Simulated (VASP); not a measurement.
All values below come from PBE GGA, VASP's PBE PAW potentials (set 64) (plane waves; VASP).

VASP input:

KPOINTS:
```
Automatic mesh
0
Gamma
7 7 7
0 0 0
```

POSCAR:
```
Cs
1
   -3.0100520000     2.9596220000     3.0152290000
    3.0100520000    -2.9596220000     3.0152290000
    3.0100520000     2.9596220000    -3.0152290000
Cs
1
Direct
  0.0000000000   0.0000000000   0.0000000000
```

### INCAR
```
LMAXMIX  =  4   ! l cut-off of mixed one-centre charges
GGA  =  PE   ! PBE
PREC  =  Accurate
LASPH  =  .TRUE.   ! aspherical one-centre terms
ISMEAR  =  1   ! Methfessel-Paxton
ENCUT  =  400
ISIF  =  2   ! forces and stress, cell fixed
NELM  =  100
SYSTEM  =  Cs
ALGO  =  Normal   ! blocked Davidson
LWAVE  =  .FALSE.
LCHARG  =  .FALSE.
SIGMA  =  0.1   ! width (eV)
LREAL  =  .FALSE.
EDIFF  =  1E-6   ! SCF stop (eV)
```

POTCAR, in this order: Cs_sv (PBE.64 set). Program: vasp_std.

What VASP printed:

File OSZICAR:
```
       N       E                     dE             d eps       ncg     rms          rms(c)
DAV:   1     0.497998843116E+02    0.49800E+02   -0.26138E+03  1024   0.641E+02
DAV:   2     0.337577809184E+01   -0.46424E+02   -0.45891E+02  1344   0.116E+02
DAV:   3    -0.794091702062E+00   -0.41699E+01   -0.41663E+01  1064   0.428E+01
DAV:   4    -0.845979000957E+00   -0.51887E-01   -0.51874E-01  1776   0.581E+00
DAV:   5    -0.846055268822E+00   -0.76268E-04   -0.76265E-04  1400   0.139E-01    0.137E-01
DAV:   6    -0.846165408908E+00   -0.11014E-03   -0.16847E-03  1736   0.235E-01    0.905E-02
DAV:   7    -0.846863806063E+00   -0.69840E-03   -0.36740E-03  1336   0.360E-01    0.397E-02
DAV:   8    -0.846984406733E+00   -0.12060E-03   -0.15168E-04  1432   0.973E-02    0.422E-03
DAV:   9    -0.846985904561E+00   -0.14978E-05   -0.26342E-06  1800   0.990E-03    0.268E-03
DAV:  10    -0.846985200407E+00    0.70415E-06   -0.73542E-07  1344   0.494E-03
   1 F= -.84698520E+00 E0= -.84641908E+00  d E =-.169837E-02
```

### OUTCAR
```
------------------------ aborting loop because EDIFF is reached ----------------------------------------
  FORCE on cell =-STRESS in cart. coord.  units (eV):
  Direction    XX          YY          ZZ          XY          YZ          ZX
  --------------------------------------------------------------------------------------
  Total        0.1302417      0.1077243      0.1324740     -0.0000000      0.0000000      0.0000000
  in kB        1.9420932      1.6063258      1.9753801     -0.0000000      0.0000000      0.0000000
  external PRESSURE =       1.8412663 kB  Pullay stress =       0.0000000 kB
  volume of cell :      107.45
      direct lattice vectors                 reciprocal lattice vectors
    -3.010052000  2.959622000  3.015229000     0.000000000  0.168940493  0.165824884
     3.010052000 -2.959622000  3.015229000     0.166110087  0.000000000  0.165824884
     3.010052000  2.959622000 -3.015229000     0.166110087  0.168940493  0.000000000
 POSITION                                       TOTAL-FORCE (eV/Angst)
 -----------------------------------------------------------------------------------
      0.00000      0.00000      0.00000         0.000000      0.000000     -0.000000
 -----------------------------------------------------------------------------------
    total drift:                               -0.000000      0.000000      0.000000
  FREE ENERGIE OF THE ION-ELECTRON SYSTEM (eV)
  ---------------------------------------------------
  free  energy   TOTEN  =        -0.8469852004 eV

  energy  without entropy=       -0.8452868284  energy(sigma->0) =       -0.84641908
```
(Selected blocks of OUTCAR.)

The compound is Cs in the bcc structure. The cell was not relaxed at this level, and the lattice is slightly strained, from cubic to body-centred orthorhombic. The run is one of a series of settings (KPOINTS 7×7×7 Γ-centred mesh against the base run), some of them coarse on purpose.
